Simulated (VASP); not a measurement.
All values below come from r2SCAN meta-GGA, VASP's PBE PAW potentials (set 64) (plane waves; VASP).

A VASP calculation is set up with these files.

INCAR:
```
ALGO=Normal
EDIFF=1E-6
EDIFFG=-0.02
ENCUT=400
IBRION=2
ISIF=3
ISMEAR=1
LASPH=.TRUE.
LCHARG=.FALSE.
LMAXMIX=4
LMIXTAU=.TRUE.
LREAL=.FALSE.
LWAVE=.FALSE.
METAGGA=R2SCAN
NELM=100
NSW=60
PREC=Accurate
SIGMA=0.1
SYSTEM=Cs2SnI6
```

**KPOINTS**
```
kpoints
0
gamma
 4 4 4
```

### POSCAR
```
Cs2SnI6
1
   -0.0000000000     5.7698879843     5.7698879843
    5.7698879843    -0.0000000000     5.7698879843
    5.7698879843     5.7698879843     0.0000000000
Cs Sn I
2 1 6
Direct
  0.2500000000   0.2500000000   0.2500000000
  0.7500000000   0.7500000000   0.7500000000
  0.0000000000   0.0000000000   1.0000000000
  0.2488892099   0.7511107901   0.7511107901
  0.7511107901   0.2488892099   0.2488892099
  0.7511107901   0.2488892099   0.7511107901
  0.2488892099   0.7511107901   0.2488892099
  0.7511107901   0.7511107901   0.2488892099
  0.2488892099   0.2488892099   0.7511107901
```

POTCAR, in this order: Cs_sv Sn_d I (PBE.64 set). Program: vasp_std.

Output

File OSZICAR:
```
...
DAV:   2    -0.182687047916E+03   -0.49625E+03   -0.48505E+03   888   0.266E+02
DAV:   3    -0.242792307269E+03   -0.60105E+02   -0.59661E+02   792   0.112E+02
DAV:   4    -0.244991038853E+03   -0.21987E+01   -0.21960E+01   848   0.263E+01
DAV:   5    -0.245072020124E+03   -0.80981E-01   -0.80951E-01  1016   0.472E+00    0.810E+00
DAV:   6    -0.238638150213E+03    0.64339E+01   -0.20379E+00   988   0.118E+01    0.671E+00
DAV:   7    -0.228663337783E+03    0.99748E+01   -0.35038E+00   864   0.695E+00    0.163E+00
DAV:   8    -0.230958273661E+03   -0.22949E+01   -0.94722E-01   796   0.521E+00    0.893E-01
DAV:   9    -0.231648543327E+03   -0.69027E+00   -0.44744E-01   780   0.362E+00    0.757E-01
DAV:  10    -0.231229545761E+03    0.41900E+00   -0.21771E-01   720   0.351E+00    0.510E-01
DAV:  11    -0.231609169680E+03   -0.37962E+00   -0.22317E-01   708   0.322E+00    0.284E-01
DAV:  12    -0.231668776656E+03   -0.59607E-01   -0.28030E-02   840   0.121E+00    0.139E-01
DAV:  13    -0.231674237187E+03   -0.54605E-02   -0.17652E-03   840   0.246E-01    0.882E-02
DAV:  14    -0.231677726165E+03   -0.34890E-02   -0.19241E-03   784   0.308E-01    0.261E-02
DAV:  15    -0.231677787028E+03   -0.60864E-04   -0.14516E-03   804   0.245E-01    0.230E-02
DAV:  16    -0.231678354517E+03   -0.56749E-03   -0.25348E-04   776   0.113E-01    0.129E-02
DAV:  17    -0.231678376573E+03   -0.22056E-04   -0.27389E-05   892   0.348E-02    0.447E-03
DAV:  18    -0.231678377252E+03   -0.67818E-06   -0.89736E-06   784   0.230E-02
   1 F= -.23167838E+03 E0= -.23167896E+03  d E =-.231678E+03
       N       E                     dE             d eps       ncg     rms          rms(c)
DAV:   1    -0.232139084957E+03   -0.46071E+00   -0.11488E+01   836   0.214E+01    0.380E+00
DAV:   2    -0.231834387044E+03    0.30470E+00   -0.57375E-01   884   0.520E+00    0.170E+00
DAV:   3    -0.231717554011E+03    0.11683E+00   -0.33678E-01   960   0.350E+00    0.757E-01
DAV:   4    -0.231726432419E+03   -0.88784E-02   -0.22172E-02   740   0.855E-01    0.514E-01
DAV:   5    -0.231710541833E+03    0.15891E-01   -0.20894E-02   732   0.833E-01    0.182E-01
DAV:   6    -0.231725333439E+03   -0.14792E-01   -0.12334E-02   728   0.677E-01    0.796E-02
DAV:   7    -0.231725632327E+03   -0.29889E-03   -0.56650E-04   784   0.152E-01    0.335E-02
DAV:   8    -0.231725515312E+03    0.11702E-03   -0.24960E-04   748   0.105E-01    0.129E-02
DAV:   9    -0.231725657582E+03   -0.14227E-03   -0.86643E-05   736   0.606E-02    0.700E-03
DAV:  10    -0.231725669112E+03   -0.11530E-04   -0.12216E-05   824   0.203E-02    0.400E-03
DAV:  11    -0.231725670120E+03   -0.10080E-05   -0.23125E-06   604   0.115E-02    0.953E-04
DAV:  12    -0.231725666112E+03    0.40082E-05   -0.88664E-07   448   0.701E-03    0.349E-04
DAV:  13    -0.231725669264E+03   -0.31522E-05   -0.42915E-07   432   0.470E-03    0.265E-04
DAV:  14    -0.231725667409E+03    0.18554E-05   -0.72219E-08   424   0.187E-03    0.162E-04
DAV:  15    -0.231725668497E+03   -0.10886E-05   -0.11354E-08   412   0.791E-04    0.603E-05
DAV:  16    -0.231725668148E+03    0.34904E-06   -0.28890E-09   412   0.386E-04
   2 F= -.23172567E+03 E0= -.23172631E+03  d E =-.472909E-01
       N       E                     dE             d eps       ncg     rms          rms(c)
DAV:   1    -0.231739952507E+03   -0.14284E-01   -0.35769E-01   832   0.365E+00    0.688E-01
DAV:   2    -0.231730135104E+03    0.98174E-02   -0.17950E-02   884   0.917E-01    0.302E-01
DAV:   3    -0.231726550679E+03    0.35844E-02   -0.10576E-02   924   0.615E-01    0.139E-01
DAV:   4    -0.231726710419E+03   -0.15974E-03   -0.74094E-04   736   0.157E-01    0.920E-02
DAV:   5    -0.231726305535E+03    0.40488E-03   -0.73635E-04   736   0.156E-01    0.302E-02
DAV:   6    -0.231726643037E+03   -0.33750E-03   -0.40399E-04   736   0.124E-01    0.133E-02
DAV:   7    -0.231726662359E+03   -0.19322E-04   -0.20147E-05   800   0.283E-02    0.637E-03
DAV:   8    -0.231726651255E+03    0.11104E-04   -0.74018E-06   756   0.176E-02    0.226E-03
DAV:   9    -0.231726660930E+03   -0.96748E-05   -0.33561E-06   680   0.117E-02    0.112E-03
DAV:  10    -0.231726661281E+03   -0.35177E-06   -0.39088E-07   420   0.375E-03
   3 F= -.23172666E+03 E0= -.23172731E+03  d E =-.482840E-01
       N       E                     dE             d eps       ncg     rms          rms(c)
DAV:   1    -0.231746207614E+03   -0.19547E-01   -0.10178E+00   704   0.469E+00    0.668E-01
DAV:   2    -0.231743832369E+03    0.23752E-02   -0.43331E-02   792   0.109E+00    0.310E-01
DAV:   3    -0.231742033730E+03    0.17986E-02   -0.60890E-03   996   0.500E-01    0.152E-01
DAV:   4    -0.231741504907E+03    0.52882E-03   -0.13999E-03   904   0.209E-01    0.776E-02
DAV:   5    -0.231741496501E+03    0.84053E-05   -0.40193E-04   736   0.111E-01    0.584E-02
DAV:   6    -0.231741441964E+03    0.54537E-04   -0.24965E-04   752   0.950E-02    0.161E-02
DAV:   7    -0.231741538956E+03   -0.96992E-04   -0.62647E-05   752   0.476E-02    0.749E-03
DAV:   8    -0.231741534576E+03    0.43796E-05   -0.51487E-06   932   0.140E-02    0.336E-03
DAV:   9    -0.231741538451E+03   -0.38751E-05   -0.16092E-06   496   0.823E-03    0.921E-04
DAV:  10    -0.231741536815E+03    0.16364E-05   -0.46569E-07   424   0.401E-03    0.390E-04
DAV:  11    -0.231741538057E+03   -0.12423E-05   -0.57352E-08   412   0.163E-03    0.283E-04
DAV:  12    -0.231741537299E+03    0.75825E-06   -0.23075E-08   404   0.109E-03
   4 F= -.23174154E+03 E0= -.23174219E+03  d E =-.148760E-01
       N       E                     dE             d eps       ncg     rms          rms(c)
DAV:   1    -0.231788304385E+03   -0.46766E-01   -0.64605E+00   704   0.119E+01    0.169E+00
DAV:   2    -0.231777823032E+03    0.10481E-01   -0.27774E-01   792   0.278E+00    0.796E-01
DAV:   3    -0.231765695244E+03    0.12128E-01   -0.36327E-02  1000   0.121E+00    0.386E-01
DAV:   4    -0.231762101505E+03    0.35937E-02   -0.95307E-03   900   0.555E-01    0.186E-01
DAV:   5    -0.231761839769E+03    0.26174E-03   -0.28590E-03   724   0.298E-01    0.141E-01
DAV:   6    -0.231762049442E+03   -0.20967E-03   -0.16226E-03   720   0.244E-01    0.394E-02
DAV:   7    -0.231762454314E+03   -0.40487E-03   -0.32154E-04   732   0.110E-01    0.179E-02
DAV:   8    -0.231762460700E+03   -0.63862E-05   -0.31021E-05   908   0.350E-02    0.864E-03
DAV:   9    -0.231762470135E+03   -0.94349E-05   -0.87649E-06   756   0.190E-02    0.325E-03
DAV:  10    -0.231762468336E+03    0.17996E-05   -0.28386E-06   648   0.102E-02    0.629E-04
DAV:  11    -0.231762469665E+03   -0.13289E-05   -0.48327E-07   428   0.511E-03    0.722E-04
DAV:  12    -0.231762469153E+03    0.51148E-06   -0.16188E-07   404   0.268E-03
   5 F= -.23176247E+03 E0= -.23176312E+03  d E =-.358079E-01
       N       E                     dE             d eps       ncg     rms          rms(c)
DAV:   1    -0.231768857767E+03   -0.63881E-02   -0.10049E+00   704   0.466E+00    0.661E-01
DAV:   2    -0.231766507054E+03    0.23507E-02   -0.42714E-02   788   0.109E+00    0.304E-01
DAV:   3    -0.231764848190E+03    0.16589E-02   -0.62354E-03   984   0.508E-01    0.149E-01
DAV:   4    -0.231764325838E+03    0.52235E-03   -0.13696E-03   920   0.207E-01    0.783E-02
DAV:   5    -0.231764331683E+03   -0.58455E-05   -0.41291E-04   720   0.113E-01    0.595E-02
DAV:   6    -0.231764268223E+03    0.63460E-04   -0.24300E-04   720   0.949E-02    0.160E-02
DAV:   7    -0.231764369803E+03   -0.10158E-03   -0.64680E-05   744   0.492E-02    0.814E-03
DAV:   8    -0.231764365096E+03    0.47070E-05   -0.54665E-06   928   0.145E-02    0.364E-03
DAV:   9    -0.231764368207E+03   -0.31112E-05   -0.16647E-06   512   0.826E-03    0.990E-04
DAV:  10    -0.231764366541E+03    0.16664E-05   -0.48585E-07   416   0.413E-03    0.405E-04
DAV:  11    -0.231764367799E+03   -0.12580E-05   -0.64722E-08   400   0.176E-03    0.321E-04
DAV:  12    -0.231764366970E+03    0.82858E-06   -0.24223E-08   400   0.111E-03
   6 F= -.23176437E+03 E0= -.23176504E+03  d E =-.377057E-01
```

OUTCAR:
```
------------------------ aborting loop because EDIFF is reached ----------------------------------------
  FORCE on cell =-STRESS in cart. coord.  units (eV):
  Direction    XX          YY          ZZ          XY          YZ          ZX
  --------------------------------------------------------------------------------------
  Total        0.1707731      0.1707731      0.1707731     -0.0000000     -0.0000000      0.0000000
  in kB        0.6639784      0.6639784      0.6639784     -0.0000000     -0.0000000      0.0000000
  external PRESSURE =       0.6639784 kB  Pullay stress =       0.0000000 kB
  volume of cell :      412.07
      direct lattice vectors                 reciprocal lattice vectors
    -0.000000000  5.906298218  5.906298218    -0.084655394  0.084655394  0.084655394
     5.906298218 -0.000000000  5.906298218     0.084655394 -0.084655394  0.084655394
     5.906298218  5.906298218  0.000000000     0.084655394  0.084655394 -0.084655394
 POSITION                                       TOTAL-FORCE (eV/Angst)
 -----------------------------------------------------------------------------------
      2.95315      2.95315      2.95315         0.000000     -0.000000     -0.000000
      8.85945      8.85945      8.85945         0.000000      0.000000     -0.000000
      5.90630      5.90630     11.81260         0.000000      0.000000     -0.000000
      8.93044      5.90630      5.90630        -0.012390      0.000000     -0.000000
      2.88216      5.90630      5.90630         0.012390      0.000000     -0.000000
      5.90630      8.93044      5.90630         0.000000     -0.012390     -0.000000
      5.90630      2.88216      5.90630         0.000000      0.012390     -0.000000
      5.90630      5.90630      8.93044         0.000000      0.000000     -0.012390
      5.90630      5.90630      2.88216         0.000000      0.000000      0.012390
 -----------------------------------------------------------------------------------
    total drift:                                0.000000      0.000000      0.000000
  FREE ENERGIE OF THE ION-ELECTRON SYSTEM (eV)
  ---------------------------------------------------
  free  energy   TOTEN  =      -231.7643669703 eV

  energy  without entropy=     -231.7663980505  energy(sigma->0) =     -231.76504400

 reached required accuracy - stopping structural energy minimisation
```
(Selected blocks of OUTCAR.)

**CONTCAR**
```
Cs2SnI6
   1.00000000000000
    -0.0000000000000000    5.9062982176637506    5.9062982176637506
     5.9062982176637506   -0.0000000000000000    5.9062982176637506
     5.9062982176637506    5.9062982176637506    0.0000000000000000
  Cs              Sn              I
     2     1     6
Direct
     0.2500000000000000    0.2500000000000000    0.2500000000000000
     0.7500000000000000    0.7500000000000000    0.7500000000000000
     1.0000000000000000    1.0000000000000000    0.0000000000000000
     0.2439902014013001    0.7560097985986998    0.7560097985986998
     0.7560097985986998    0.2439902014013001    0.2439902014013001
     0.7560097985986998    0.2439902014013001    0.7560097985986998
     0.2439902014013001    0.7560097985986998    0.2439902014013001
     0.7560097985986998    0.7560097985986998    0.2439902014013001
     0.2439902014013001    0.2439902014013001    0.7560097985986998
```

File OUTCAR:
```
 val. band max:        1.2381871009   @ k =   0.0000   0.0000   0.0000

 cond. band min:       1.6825294070   @ k =   0.0000   0.0000   0.0000


 Fermi energy:         1.3048960358

 k-point     1 :       0.0000    0.0000    0.0000
  band No.  band energies     occupation
      1     -20.8359      2.00000
      2     -20.8359      2.00000
      3     -20.7675      2.00000
      4     -20.7675      2.00000
      5     -20.7675      2.00000
      6     -19.7641      2.00000
      7     -19.7609      2.00000
      8     -11.2304      2.00000
      9     -10.4483      2.00000
     10     -10.4483      2.00000
     11     -10.4483      2.00000
     12     -10.0998      2.00000
     13     -10.0998      2.00000
     14      -6.2716      2.00000
     15      -6.2716      2.00000
     16      -6.2716      2.00000
     17      -6.2289      2.00000
     18      -6.2289      2.00000
     19      -6.2289      2.00000
     20      -5.5503      2.00000
     21      -1.9606      2.00000
     22      -1.9605      2.00000
     23      -1.9605      2.00000
     24      -0.7268      2.00000
     25      -0.7268      2.00000
     26      -0.7268      2.00000
     27       0.4307      2.00000
     28       0.4307      2.00000
     29       0.4307      2.00000
     30       0.6125      2.00000
     31       0.6125      2.00000
     32       0.7662      2.00000
     33       0.7662      2.00000
     34       0.7662      2.00000
     35       1.2382      1.89572
     36       1.2382      1.89571
     37       1.2382      1.89571
     38       1.6825     -0.00000
     39       5.7516      0.00000
     40       5.7516      0.00000
     41       5.7516      0.00000
     42       5.9799      0.00000
     43       6.3260      0.00000
     44       6.3260      0.00000

 k-point     2 :       0.2500    0.0000    0.0000
  band No.  band energies     occupation
      1     -20.8360      2.00000
      2     -20.8360      2.00000
      3     -20.7676      2.00000
      4     -20.7676      2.00000
...
```

Energy and stress use the plane-wave basis of the starting cell. Unless said otherwise, spin-orbit coupling is left out, though it shifts the bands of the heavy elements here.

The structure comes from a computed database's Cs2SnI6 entry (Fm-3m); how it stands against other phases isn't given here. This run relaxes it. Symmetry was kept, so distortions that lower it aren't found. The start is the result of an earlier pass.
